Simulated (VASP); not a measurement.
Input:

```
CELL_PARAMETERS angstrom
      5.04879    -1.75834     0.49587
      5.04879     1.75834     0.49587
      4.15059     0.00000     3.40595
ATOMIC_POSITIONS crystal
  As 0.21165 0.21165 0.21165
  As 0.78835 0.78835 0.78835
```

The numbers are results of r2SCAN meta-GGA, VASP's PBE PAW potentials (set 64) (plane waves; VASP), not measurements. Settings: 520 eV cut-off, 9×9×9 Γ-centred mesh, Gaussian smearing of 0.050 eV, potentials As.

**Question.** The ions and cell shape at fixed volume are relaxed. Which structure does the run end with?

**Answer.** 
```
CELL_PARAMETERS angstrom
      4.85347    -1.79695     0.41226
      4.85347     1.79695     0.41226
      3.93556     0.00000     3.38623
ATOMIC_POSITIONS crystal
  As 0.21443 0.21443 0.21443
  As 0.78557 0.78557 0.78557
```
Space group R-3m (166), at a tolerance of 0.03 Å.

**Question.** How much energy does the relaxation gain?

**Answer.** The energy (σ→0) changes by -16.7 meV/atom, in 8 ionic steps.

The compound is As in the a7 structure. This cell is one point of a volume scan, at 0.94 of a reference volume that is itself far larger than that of real grey arsenic. At 26.6 Å³/atom the layers lie much too far apart (hexagonal c = 14.28 Å), so this is a strongly expanded cell, not a compressed form of the real crystal. Symmetry was kept, so distortions that lower it aren't found.
